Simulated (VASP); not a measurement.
# MgBr2 in VASP: single point with PBEsol+D3(BJ)

Aim: the single point of MgBr2 with PBEsol+D3(BJ).

Program: VASP 6.6.1. These are calculated values, not measurements. Logs are shortened: lines on timing, memory, paths and dates and some standing lists are left out, and cuts for length are marked.

## (1) The structure

The cell holds a slab with vacuum, 3 atoms: a = 3.773 Å, b = 3.773 Å, c = 28.752 Å, α = 90.00°, β = 90.00°, γ = 120.00°.

The cell was built by a generator and needn't be a form met in nature.

## (2) Single point, PBEsol+D3(BJ)

The input, INCAR:

```
PREC = Accurate
ENCUT = 520
EDIFF = 1E-7
ISMEAR = -1
SIGMA = 0.05
LREAL = F
LASPH = T
NELM = 80
ALGO = Normal
ISIF = 2
LWAVE = F
LCHARG = F
LDIPOL = T
IDIPOL = 3
DIPOL = 0.5 0.5 0.356
GGA = PS
IVDW = 12
NBANDS = 15
```

The input, KPOINTS:

```
regular mesh
0
Gamma
  12 12 1
```

The input, POSCAR:

```
MgBr2
1.0
    3.7733301901      0.0000000000      0.0000000000
   -1.8866650951      3.2677998015      0.0000000000
    0.0000000000      0.0000000000     28.7524247265
Br Mg
2 1
Direct
    0.6666666667      0.3333333333      0.3034123504
    0.3333333333      0.6666666667      0.4087436697
    0.0000000000      0.0000000000      0.3560780101
```

Potentials or basis: VASP PAW PBE potentials, release 64 (Br, Mg).

Run with:

```bash
$ cat potpaw_PBE.64/Br/POTCAR potpaw_PBE.64/Mg/POTCAR > POTCAR
$ mpirun -np 1 vasp_std > vasp.out
```

OUTCAR:

```text
PREC = Accurate
   ENCUT = 520
   EDIFF = 1E-7
   ISMEAR = -1
   LREAL = F
   LASPH = T
   NELM = 80
   ISIF = 2
   GGA = PS
   IVDW = 12
 IVDW          = 12

 ion  position               nearest neighbor table
   1  0.667  0.333  0.303-   3 2.65   3 2.65   3 2.65
   2  0.333  0.667  0.409-   3 2.65   3 2.65   3 2.65
   3  0.000  0.000  0.356-   2 2.65   2 2.65   2 2.65   1 2.65   1 2.65   1 2.65

  LATTYP: Found a hexagonal cell.
 ALAT       =     3.7733301901
 C/A-ratio  =     7.6199068934

  Lattice vectors:

 A1 = (   3.7733301901,   0.0000000000,   0.0000000000)
 A2 = (  -1.8866650951,   3.2677998015,   0.0000000000)
 A3 = (   0.0000000000,   0.0000000000,  28.7524247265)

Analysis of symmetry for initial positions (statically):
=====================================================================
 Subroutine PRICEL returns:
 Original cell was already a primitive cell.

 Routine SETGRP: Setting up the symmetry group for a
 hexagonal supercell.

 Subroutine GETGRP returns: Found 12 space group operations
 (whereof  6 operations were pure point group operations)
 out of a pool of 24 trial point group operations.

The static configuration has the point symmetry C_3v.
 The point group associated with its full space group is D_3d.

Analysis of symmetry for dynamics (positions and initial velocities):
=====================================================================
 Subroutine PRICEL returns:
 Original cell was already a primitive cell.

 Routine SETGRP: Setting up the symmetry group for a
 hexagonal supercell.

 Subroutine GETGRP returns: Found 12 space group operations
 (whereof  6 operations were pure point group operations)
 out of a pool of 24 trial point group operations.

The dynamic configuration has the point symmetry C_3v.
 The point group associated with its full space group is D_3d.

 Subroutine INISYM returns: Found 12 space group operations
 (whereof  6 operations are pure point group operations),
 and found     1 'primitive' translations

----------------------------------------------------------------------------------------

                                     Primitive cell

  volume of cell :     354.5314

  direct lattice vectors                    reciprocal lattice vectors
     3.773330190  0.000000000  0.000000000     0.265017889  0.153008149  0.000000000
    -1.886665095  3.267799801  0.000000000     0.000000000  0.306016299  0.000000000
     0.000000000  0.000000000 28.752424726     0.000000000  0.000000000  0.034779675

  length of vectors
     3.773330190  3.773330190 28.752424726     0.306016299  0.306016299  0.034779675

  position of ions in fractional coordinates (direct lattice)
     0.666666667  0.333333333  0.303412350
     0.333333333  0.666666667  0.408743670
     0.000000000  0.000000000  0.356078010

  ion indices of the primitive-cell ions
   primitive index   ion index
                 1           1
                 2           2
                 3           3

----------------------------------------------------------------------------------------

 KPOINTS: regular mesh

Automatic generation of k-mesh.
 Grid dimensions read from file:
 generate k-points for:   12   12    1

 Generating k-lattice:

  Cartesian coordinates                     Fractional coordinates (reciprocal lattice)
     0.022084824  0.012750679  0.000000000     0.083333333  0.000000000  0.000000000
     0.000000000  0.025501358  0.000000000     0.000000000  0.083333333  0.000000000
     0.000000000  0.000000000  0.034779675     0.000000000  0.000000000  1.000000000

  Length of vectors
     0.025501358  0.025501358  0.034779675

  Shift w.r.t. Gamma in fractional coordinates (k-lattice)
     0.000000000  0.000000000  0.000000000

 Subroutine IBZKPT returns following result:
 ===========================================

 Found     19 irreducible k-points:

 Following reciprocal coordinates:
            Coordinates               Weight
  0.000000  0.000000  0.000000      1.000000
  0.083333 -0.000000  0.000000      6.000000
  0.166667  0.000000  0.000000      6.000000
  0.250000  0.000000  0.000000      6.000000
  0.333333 -0.000000  0.000000      6.000000
  0.416667 -0.000000  0.000000      6.000000
[... 11 lines left out ...]
  0.333333  0.250000  0.000000     12.000000
  0.333333  0.333333  0.000000      2.000000
   k-points           NKPTS =     19   k-points in BZ     NKDIM =     19   number of bands    NBANDS=     15
   number of dos      NEDOS =    301   number of ions     NIONS =      3
   total plane-waves  NPLWV = 169344
   dimension x,y,z NGX =    28 NGY =   28 NGZ =  216
   dimension x,y,z NGXF=    56 NGYF=   56 NGZF=  432
   ions per type =               2   1
   NGX,Y,Z   is equivalent  to a cutoff of  12.34, 12.34, 12.49 a.u.
   NGXF,Y,Z  is equivalent  to a cutoff of  24.67, 24.67, 24.98 a.u.
 SYSTEM =  unknown system
   PREC   = accura    normal or accurate (medium, high low for compatibility)
   ISTART =      0    job   : 0-new  1-cont  2-samecut
   ICHARG =      2    charge: 1-file 2-atom 10-const
   ISPIN  =      1    spin polarized calculation?
   LNONCOLLINEAR =      F non collinear calculations
   LSORBIT =      F    spin-orbit coupling
   LASPH  =      T    aspherical Exc in radial PAW
   ENCUT  =  520.0 eV  38.22 Ry    6.18 a.u.   7.02  7.02 53.46*2*pi/ulx,y,z
   NELM   =     80;   NELMIN=  2; NELMDL= -5     # of ELM steps
   EDIFF  = 0.1E-06   stopping-criterion for ELM
   LREAL  =      F    real-space projection
   EDIFFG = 0.1E-05   stopping-criterion for IOM
   NSW    =      0    number of steps for IOM
   IBRION =     -1    ionic relax: 0-MD 1-quasi-New 2-CG
   NFREE  =      0    steps in history (QN), initial steepest desc. (CG)
   ISIF   =      2    stress and relaxation
   ISYM   =      2    0-nonsym 1-usesym 2-fastsym
   POTIM  = 0.5000    time-step for ionic-motion
   TEBEG  =    0.0;   TEEND  =   0.0 temperature during run
   PSTRESS=    0.0 pullay stress
   NELECT =      16.0000    total number of electrons
   NUPDOWN=      -1.0000    fix difference up-down
   EMIN   =  10.00;   EMAX   =-10.00  energy-range for DOS
   EFERMI =   0.00;   METHOD = LEGACY
   ISMEAR =    -1;   SIGMA  =   0.05  broadening in eV -4-tet -1-fermi 0-gaus
   EFERMI_NEDOS =   21; number of points for ismear=-14 and -15
   IALGO  =     38    algorithm
   IMIX   =      4    mixing-type and parameters
     AMIX     =   0.40;   BMIX     =  1.00
     AMIX_MAG =   1.60;   BMIX_MAG =  1.00
  volume/ion in A,a.u.               =     118.18       797.50
  Fermi-wavevector in a.u.,A,eV,Ry     =   0.582859  1.101443  4.622229  0.339724
  Thomas-Fermi vector in A             =   1.627929
   LORBIT       =      0    0 simple, 1 ext, 2 COOP (PROOUT), +10 PAW based schemes
   GGA     = PS    functional components
   LHFCALC =     F    Hartree Fock is set to
   AEXX    =    0.0000 exact exchange contribution
   IVDW    =    12    specifies the selected vdW correction
   LEPSILON=     F    determine dielectric tensor
   LRPA    =     F    only Hartree local field effects (RPA)
 non-spin polarized calculation
  energy-cutoff  :      520.00
  volume of cell :      354.53
 maximum number of plane-waves:      9615
 NGX is ok and might be reduce to    28
   NGX = 13   NGY = 13   NGZ =107

 dipolmoment           0.000000      0.000000     -0.000010 electrons x Angstroem

 number of electron      16.0000000 magnetization

 dipolmoment           0.000000      0.000000      0.000001 electrons x Angstroem

 Free energy of the ion-electron system (eV)
  ---------------------------------------------------
  ext. energy  EPLUGINS =         0.00000000
  ---------------------------------------------------
  free energy    TOTEN  =        -9.93579187 eV

  energy without entropy =       -9.93579187  energy(sigma->0) =       -9.93579187

 E-fermi :  -4.5835     XC(G=0):  -2.1749

 val. band max:       -5.6241151365   @ k =   0.0000   0.0000   0.0000
 cond. band min:      -0.7603465849   @ k =   0.0000   0.0000   0.0000
 fundamental gap:      4.8637685515
 Fermi energy:        -4.5835230823

 k-point     1 :       0.0000    0.0000    0.0000
  band No.  band energies     occupation
      1     -19.4037      2.00000
      2     -18.8702      2.00000
      3      -8.7033      2.00000
      4      -6.2710      2.00000
      5      -5.9520      2.00000
      6      -5.9520      2.00000
      7      -5.6241      2.00000
      8      -5.6241      2.00000
      9      -0.7603      0.00000
     10       0.3450      0.00000
     11       1.3971      0.00000
     12       1.5164      0.00000
     13       1.8249      0.00000
     14       2.1446      0.00000
     15       2.7264      0.00000

 k-point     2 :       0.0833   -0.0000    0.0000
  band No.  band energies     occupation
      1     -19.3681      2.00000
      2     -18.8492      2.00000
      3      -8.6674      2.00000
      4      -6.4123      2.00000
      5      -6.0750      2.00000
      6      -6.0253      2.00000
      7      -5.8685      2.00000
      8      -5.6497      2.00000
      9      -0.4709      0.00000
     10       0.6516      0.00000
     11       1.4754      0.00000
     12       1.6030      0.00000
     13       1.9099      0.00000
     14       2.2267      0.00000
     15       2.7365      0.00000
[... 275 lines left out ...]
      3      -8.7968      2.00000
      4      -8.2690      2.00000
      5      -7.8902      2.00000
      6      -7.3138      2.00000
      7      -6.5199      2.00000
      8      -6.2698      2.00000
      9       0.7201      0.00000
     10       2.1811      0.00000
     11       2.4244      0.00000
     12       3.3940      0.00000
     13       3.9298      0.00000
     14       4.3656      0.00000
     15       4.6367      0.00000

 k-point    19 :       0.3333    0.3333    0.0000
  band No.  band energies     occupation
      1     -18.6120      2.00000
      2     -18.6120      2.00000
      3      -8.6700      2.00000
      4      -8.1555      2.00000
      5      -8.1555      2.00000
      6      -7.5392      2.00000
      7      -6.3920      2.00000
      8      -6.3920      2.00000
      9       0.7677      0.00000
     10       2.3526      0.00000
     11       2.3526      0.00000
     12       4.0042      0.00000
     13       4.4251      0.00000
     14       4.4252      0.00000
     15       4.5470      0.00000

------------------------ aborting loop because EDIFF is reached ----------------------------------------

 vacuum level on the upper side and lower side of the slab       (xc-potential included)        -0.011        -0.012

 Edisp (eV)   -0.45865

 E8    (eV) :    -0.3011

  FORCE on cell =-STRESS in cart. coord.  units (eV):
  Direction    XX          YY          ZZ          XY          YZ          ZX
  --------------------------------------------------------------------------------------
  -------------------------------------------------------------------------------------
  Total      -0.03841    -0.03841    -0.03092     0.00000     0.00000    -0.00000
  in kB      -0.17360    -0.17360    -0.13975     0.00000     0.00000    -0.00000
  external pressure =       -0.16 kB  Pullay stress =        0.00 kB

 VOLUME and BASIS-vectors are now :
 -----------------------------------------------------------------------------
  energy-cutoff  :      520.00
  volume of cell :      354.53
      direct lattice vectors                 reciprocal lattice vectors
     3.773330190  0.000000000  0.000000000     0.265017889  0.153008149  0.000000000
    -1.886665095  3.267799801  0.000000000     0.000000000  0.306016299  0.000000000
     0.000000000  0.000000000 28.752424726     0.000000000  0.000000000  0.034779675

 POSITION                                       TOTAL-FORCE (eV/Angst)
 -----------------------------------------------------------------------------------
      1.88667      1.08927      8.72384        -0.000000      0.000000      0.008630
     -0.00000      2.17853     11.75237         0.000000     -0.000000     -0.008630
      0.00000      0.00000     10.23811         0.000000      0.000000      0.000000
 -----------------------------------------------------------------------------------
    total drift:                                0.000000     -0.000000      0.000023

  FREE ENERGIE OF THE ION-ELECTRON SYSTEM (eV)
  ---------------------------------------------------
  free  energy   TOTEN  =       -10.3944429128 eV

  energy  without entropy=      -10.3944429127  energy(sigma->0) =      -10.39444291

 vacuum level on the upper side and lower side of the slab         1.633         1.632
```

It took 2 min on 1 thread of Intel Xeon Platinum 8488C (Sapphire Rapids), shared host; peak memory 0.43 GiB.

What came out:

```
Free energy                : -10.3944 eV
Largest force              : 0.009 eV/Å
Band gap on the k mesh     : 4.86 eV, direct
Dispersion energy per atom : -0.153 eV
```

Forces on the atoms (eV/Å):
```
Br   0.000  0.000  0.009
Br   0.000  0.000 -0.009
Mg   0.000  0.000  0.000
```

Caveat: the PAW data sets were made with another functional, which shifts forces and pressure a little.
